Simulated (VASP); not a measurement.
# MgCrF6 (P1) in VASP: single point with LDA+U

Aim: the single point of MgCrF6 with LDA+U.

All numbers are computed with VASP 6.6.1; they aren't measurements. Logs are shortened: lines on timing, memory, paths and dates and some standing lists are left out, and cuts for length are marked.

## (1) The structure

The typed cell holds 8 atoms: a = 5.133 Å, b = 5.047 Å, c = 5.245 Å, α = 117.42°, β = 89.36°, γ = 121.10°.

The cell was built by a generator and needn't be a form met in nature.

## (2) Single point, LDA+U

INCAR

```
SYSTEM = MgCrF6
PREC = Accurate
ENCUT = 520
EDIFF = 1E-6
ISMEAR = -1
SIGMA = 0.014
LREAL = .False.
LASPH = .True.
NELM = 150
ALGO = Normal
ISIF = 2
LWAVE = .False.
LCHARG = .False.
LMAXMIX = 4
LDAU = .True.
LDAUTYPE = 2
LDAUL = 2 -1 -1
LDAUU = 2.17 0 0
LDAUJ = 0 0 0
LDAUPRINT = 1
GGA = CA
NBANDS = 38
```

KPOINTS

```
regular mesh
0
Gamma
  4 5 4
  0 0 0
```

POSCAR

```
MgCrF6
1.0
    5.1332220000     -0.0237070000      0.0182380000
   -2.5871420000      4.3336350000      0.0382930000
    0.0293820000     -2.8340730000      4.4128290000
Cr F Mg
1 6 1
Direct
    0.0358500000      0.0699260000      0.0349410000
    0.2497980000      0.9102600000      0.7811570000
    0.8421820000      0.1032330000      0.7747470000
    0.6856050000      0.4788690000      0.7885610000
    0.7593300000      0.1215970000      0.2035810000
    0.0971610000      0.8338190000      0.1983370000
    0.3335830000      0.4898580000      0.2737060000
    0.4782440000      0.9911050000      0.4655990000
```

Potentials or basis: VASP PAW LDA potentials, release 64 (Cr_pv, F, Mg).

On the command line:

```
$ cat potpaw_LDA.64/Cr_pv/POTCAR potpaw_LDA.64/F/POTCAR potpaw_LDA.64/Mg/POTCAR > POTCAR
$ mpirun -np 1 vasp_std > vasp.out
```

OUTCAR:

```text
SYSTEM = MgCrF6
   PREC = Accurate
   ENCUT = 520
   EDIFF = 1E-6
   ISMEAR = -1
   LREAL = .False.
   LASPH = .True.
   NELM = 150
   ISIF = 2
   GGA = CA

 ion  position               nearest neighbor table
   1  0.036  0.070  0.035-   7 1.63   5 1.73   3 1.81   2 1.88   6 1.89   4 2.18   8 3.38
   2  0.250  0.910  0.781-   1 1.88   8 2.09
   3  0.842  0.103  0.775-   1 1.81   8 2.14
   4  0.686  0.479  0.789-   8 1.89   1 2.18
   5  0.759  0.122  0.204-   1 1.73   8 2.05
   6  0.097  0.834  0.198-   1 1.89   8 1.96
   7  0.334  0.490  0.274-   1 1.63   8 1.92
   8  0.478  0.991  0.466-   4 1.89   7 1.92   6 1.96   5 2.05   2 2.09   3 2.14   1 3.38

  LATTYP: Found a triclinic cell.
 ALAT       =     5.2446060724
 B/A-ratio  =     1.4070223258
 C/A-ratio  =     2.1575339143
 COS(alpha) =     0.0009216896
 COS(beta)  =     0.6588229518
 COS(gamma) =     0.7184334906

  Lattice vectors:

 A1 = (  -0.0293820000,   2.8340730000,  -4.4128290000)
 A2 = (  -5.1626040000,   2.8577800000,  -4.4310670000)
 A3 = (   7.6499200000,   7.1202940000,  -4.3380600000)

Analysis of symmetry for initial positions (statically):
=====================================================================
 Subroutine PRICEL returns:
 Original cell was already a primitive cell.

 Routine SETGRP: Setting up the symmetry group for a
 triclinic supercell.

 Subroutine GETGRP returns: Found  1 space group operations
 (whereof  1 operations were pure point group operations)
 out of a pool of  2 trial point group operations.

The static configuration has the point symmetry C_1 .

Analysis of symmetry for dynamics (positions and initial velocities):
=====================================================================
 Subroutine PRICEL returns:
 Original cell was already a primitive cell.

 Routine SETGRP: Setting up the symmetry group for a
 triclinic supercell.

 Subroutine GETGRP returns: Found  1 space group operations
 (whereof  1 operations were pure point group operations)
 out of a pool of  2 trial point group operations.

The dynamic configuration has the point symmetry C_1 .

 Subroutine INISYM returns: Found  1 space group operations
 (whereof  1 operations are pure point group operations),
 and found     1 'primitive' translations

----------------------------------------------------------------------------------------

                                     Primitive cell

  volume of cell :      98.5834

  direct lattice vectors                    reciprocal lattice vectors
     5.133222000 -0.023707000  0.018238000     0.195084647  0.115818037  0.073083456
    -2.587142000  4.333635000  0.038293000     0.000536876  0.229769780  0.147562608
     0.029382000 -2.834073000  4.412829000    -0.000810934 -0.002472533  0.225029451

  length of vectors
     5.133309142  5.047292581  5.244606072     0.238354838  0.273073549  0.225044496

  position of ions in fractional coordinates (direct lattice)
     0.035850000  0.069926000  0.034941000
     0.249798000  0.910260000  0.781157000
     0.842182000  0.103233000  0.774747000
     0.685605000  0.478869000  0.788561000
     0.759330000  0.121597000  0.203581000
     0.097161000  0.833819000  0.198337000
     0.333583000  0.489858000  0.273706000
     0.478244000  0.991105000  0.465599000

[... 70 lines left out ...]
   NGX,Y,Z   is equivalent  to a cutoff of  12.95, 13.18, 12.68 a.u.
   NGXF,Y,Z  is equivalent  to a cutoff of  25.91, 26.35, 25.36 a.u.
 SYSTEM =  MgCrF6
   PREC   = accura    normal or accurate (medium, high low for compatibility)
   ISTART =      0    job   : 0-new  1-cont  2-samecut
   ICHARG =      2    charge: 1-file 2-atom 10-const
   ISPIN  =      1    spin polarized calculation?
   LNONCOLLINEAR =      F non collinear calculations
   LSORBIT =      F    spin-orbit coupling
   LASPH  =      T    aspherical Exc in radial PAW
   ENCUT  =  520.0 eV  38.22 Ry    6.18 a.u.   9.54  9.38  9.75*2*pi/ulx,y,z
   NELM   =    150;   NELMIN=  2; NELMDL= -5     # of ELM steps
   EDIFF  = 0.1E-05   stopping-criterion for ELM
   LREAL  =      F    real-space projection
   EDIFFG = 0.1E-04   stopping-criterion for IOM
   NSW    =      0    number of steps for IOM
   IBRION =     -1    ionic relax: 0-MD 1-quasi-New 2-CG
   NFREE  =      0    steps in history (QN), initial steepest desc. (CG)
   ISIF   =      2    stress and relaxation
   ISYM   =      2    0-nonsym 1-usesym 2-fastsym
   POTIM  = 0.5000    time-step for ionic-motion
   TEBEG  =    0.0;   TEEND  =   0.0 temperature during run
   PSTRESS=    0.0 pullay stress
   NELECT =      56.0000    total number of electrons
   NUPDOWN=      -1.0000    fix difference up-down
   EMIN   =  10.00;   EMAX   =-10.00  energy-range for DOS
   EFERMI =   0.00;   METHOD = LEGACY
   ISMEAR =    -1;   SIGMA  =   0.01  broadening in eV -4-tet -1-fermi 0-gaus
   EFERMI_NEDOS =   21; number of points for ismear=-14 and -15
   IALGO  =     38    algorithm
   IMIX   =      4    mixing-type and parameters
     AMIX     =   0.40;   BMIX     =  1.00
     AMIX_MAG =   1.60;   BMIX_MAG =  1.00
  volume/ion in A,a.u.               =      12.32        83.16
  Fermi-wavevector in a.u.,A,eV,Ry     =   1.355823  2.562133 25.010975  1.838255
  Thomas-Fermi vector in A             =   2.482878
   LORBIT       =      0    0 simple, 1 ext, 2 COOP (PROOUT), +10 PAW based schemes
 LDA+U is selected, type is set to LDAUTYPE =  2
   angular momentum for each species LDAUL =     2   -1   -1
   U (eV)           for each species LDAUU =   2.2  0.0  0.0
   J (eV)           for each species LDAUJ =   0.0  0.0  0.0
   GGA     = CA    functional components
   LHFCALC =     F    Hartree Fock is set to
   AEXX    =    0.0000 exact exchange contribution
   IVDW    =     0    specifies the selected vdW correction
   LEPSILON=     F    determine dielectric tensor
   LRPA    =     F    only Hartree local field effects (RPA)
 non-spin polarized calculation
  energy-cutoff  :      520.00
  volume of cell :       98.58
 maximum number of plane-waves:      2671
 NGX is ok and might be reduce to    40
   NGX = 19   NGY = 19   NGZ = 19

atom =   1  type =  1  l = 2

 onsite density matrix

spin component  1

  0.4286 -0.1550 -0.0691 -0.1056 -0.2363
 -0.1550  0.5282  0.1071  0.0842  0.1975
 -0.0691  0.1071  0.2270  0.0496  0.0705
 -0.1056  0.0842  0.0496  0.3473  0.0306
 -0.2363  0.1975  0.0705  0.0306  0.5206

spin component  2

  0.4286 -0.1550 -0.0691 -0.1056 -0.2363
 -0.1550  0.5282  0.1071  0.0842  0.1975
 -0.0691  0.1071  0.2270  0.0496  0.0705
 -0.1056  0.0842  0.0496  0.3473  0.0306
 -0.2363  0.1975  0.0705  0.0306  0.5206

 occupancies and eigenvectors

  o =  0.1887  v = -0.0304  0.2353 -0.9594  0.1496  0.0283  0.0000  0.0000  0.0000  0.0000  0.0000      0.0000  0.0000  0.0000  0.0000  0.0000  0.0000  0.0000  0.0000  0.0000  0.0000
  o =  0.1887  v =  0.0000  0.0000  0.0000  0.0000  0.0000 -0.0304  0.2353 -0.9594  0.1496  0.0283      0.0000  0.0000  0.0000  0.0000  0.0000  0.0000  0.0000  0.0000  0.0000  0.0000
  o =  0.2010  v =  0.6979 -0.1236  0.0337  0.4503  0.5420  0.0000  0.0000  0.0000  0.0000  0.0000      0.0000  0.0000  0.0000  0.0000  0.0000  0.0000  0.0000  0.0000  0.0000  0.0000
  o =  0.2010  v =  0.0000  0.0000  0.0000  0.0000  0.0000  0.6979 -0.1236  0.0337  0.4503  0.5420      0.0000  0.0000  0.0000  0.0000  0.0000  0.0000  0.0000  0.0000  0.0000  0.0000
  o =  0.3411  v =  0.0000  0.0000  0.0000  0.0000  0.0000  0.4726  0.5985  0.0333 -0.6432  0.0602      0.0000  0.0000  0.0000  0.0000  0.0000  0.0000  0.0000  0.0000  0.0000  0.0000
  o =  0.3411  v =  0.4726  0.5985  0.0333 -0.6432  0.0602  0.0000  0.0000  0.0000  0.0000  0.0000      0.0000  0.0000  0.0000  0.0000  0.0000  0.0000  0.0000  0.0000  0.0000  0.0000
  o =  0.3734  v =  0.0000  0.0000  0.0000  0.0000  0.0000 -0.1825 -0.5089 -0.1890 -0.5616  0.5972      0.0000  0.0000  0.0000  0.0000  0.0000  0.0000  0.0000  0.0000  0.0000  0.0000
  o =  0.3734  v = -0.1825 -0.5089 -0.1890 -0.5616  0.5972  0.0000  0.0000  0.0000  0.0000  0.0000      0.0000  0.0000  0.0000  0.0000  0.0000  0.0000  0.0000  0.0000  0.0000  0.0000
  o =  0.9473  v = -0.5053  0.5587  0.2038  0.2141  0.5875  0.0000  0.0000  0.0000  0.0000  0.0000      0.0000  0.0000  0.0000  0.0000  0.0000  0.0000  0.0000  0.0000  0.0000  0.0000
  o =  0.9473  v =  0.0000  0.0000  0.0000  0.0000  0.0000 -0.5053  0.5587  0.2038  0.2141  0.5875      0.0000  0.0000  0.0000  0.0000  0.0000  0.0000  0.0000  0.0000  0.0000  0.0000

 number of electron      55.9999995 magnetization

 Free energy of the ion-electron system (eV)
  ---------------------------------------------------
  ext. energy  EPLUGINS =         0.00000000
  ---------------------------------------------------
  free energy    TOTEN  =       -44.31099356 eV

  energy without entropy =      -44.31099354  energy(sigma->0) =      -44.31099355

 E-fermi :   0.4609     XC(G=0): -10.0110

 val. band max:        0.2510350209   @ k =   0.0000  -0.0000   0.5000
 cond. band min:       0.6583507177   @ k =   0.0000   0.0000   0.0000
 fundamental gap:      0.4073156968
 Fermi energy:         0.4609074439

 k-point     1 :       0.0000    0.0000    0.0000
  band No.  band energies     occupation
      1     -45.0456      2.00000
      2     -44.3627      2.00000
      3     -43.3647      2.00000
      4     -24.5319      2.00000
      5     -22.9995      2.00000
      6     -22.1946      2.00000
[... 973 lines left out ...]
     37      10.9759      0.00000
     38      11.9232      0.00000

 [... further k-points ...]

------------------------ aborting loop because EDIFF is reached ----------------------------------------

  FORCE on cell =-STRESS in cart. coord.  units (eV):
  Direction    XX          YY          ZZ          XY          YZ          ZX
  --------------------------------------------------------------------------------------
  -------------------------------------------------------------------------------------
  Total       -1.1844971     -0.4080109      1.4689260      2.7186818      3.0813298      0.9706195
  in kB      -19.2504382     -6.6309905     23.8729739     44.1839972     50.0777500     15.7745010
  external PRESSURE =      -0.6694850 kB  Pullay stress =       0.0000000 kB

 VOLUME and BASIS-vectors are now :
 -----------------------------------------------------------------------------
  energy-cutoff  :      520.00
  volume of cell :       98.58
      direct lattice vectors                 reciprocal lattice vectors
     5.133222000 -0.023707000  0.018238000     0.195084647  0.115818037  0.073083456
    -2.587142000  4.333635000  0.038293000     0.000536876  0.229769780  0.147562608
     0.029382000 -2.834073000  4.412829000    -0.000810934 -0.002472533  0.225029451

 POSITION                                       TOTAL-FORCE (eV/Angst)
 -----------------------------------------------------------------------------------
      0.00414      0.20316      0.15752         0.145390     -5.783580     -6.201693
     -1.04975      1.72496      3.48652        -0.896743      0.515664     -0.000600
      4.07879     -1.76828      3.43814         1.275258     -0.292062     -0.635215
      2.30363     -0.17585      3.51063        -1.024713      1.779458     -0.338023
      3.58920     -0.06801      0.91687        -1.594347     -0.929172      1.603701
     -1.65263      3.04906      0.90893         0.631748      1.227712      1.389422
      0.45307      1.33925      1.23266         1.621686      2.852098      2.930902
     -0.09552      2.96421      2.10128        -0.158279      0.629883      1.251506
 -----------------------------------------------------------------------------------
    total drift:                               -0.000554     -0.000667     -0.000085

  FREE ENERGIE OF THE ION-ELECTRON SYSTEM (eV)
  ---------------------------------------------------
  free  energy   TOTEN  =       -44.3109935617 eV

  energy  without entropy=      -44.3109935401  energy(sigma->0) =      -44.31099355
```

Wall time 2.6 min (1 thread of AMD EPYC 9R45 (Zen 5), shared host); peak memory 0.25 GiB.

What came out:

```yaml
Free_energy: -44.3110 eV
Pressure: -0.1 GPa
Largest_force: 8.481 eV/Å
Band_gap_on_the_k_mesh: 0.41 eV, indirect (least direct gap 0.46 eV)
```

Forces in eV/Å, atoms in the order of the input:
```
Cr   0.145 -5.784 -6.202
F   -0.897  0.516 -0.001
F    1.275 -0.292 -0.635
F   -1.025  1.779 -0.338
F   -1.594 -0.929  1.604
F    0.632  1.228  1.389
F    1.622  2.852  2.931
Mg  -0.158  0.630  1.252
```

Eigenvalues of the final occupation matrices:
```tsv
site	spin	trace	eigenvalues
site 1 d	1	2.05	0.19 0.20 0.34 0.37 0.95
site 1 d	2	2.05	0.19 0.20 0.34 0.37 0.95
```

Caveat: an odd mesh through Γ misses points on the zone boundary, where band edges often lie; forces of over 1 eV/Å show positions far from the minimum, so gaps and moduli don't describe the material at rest.
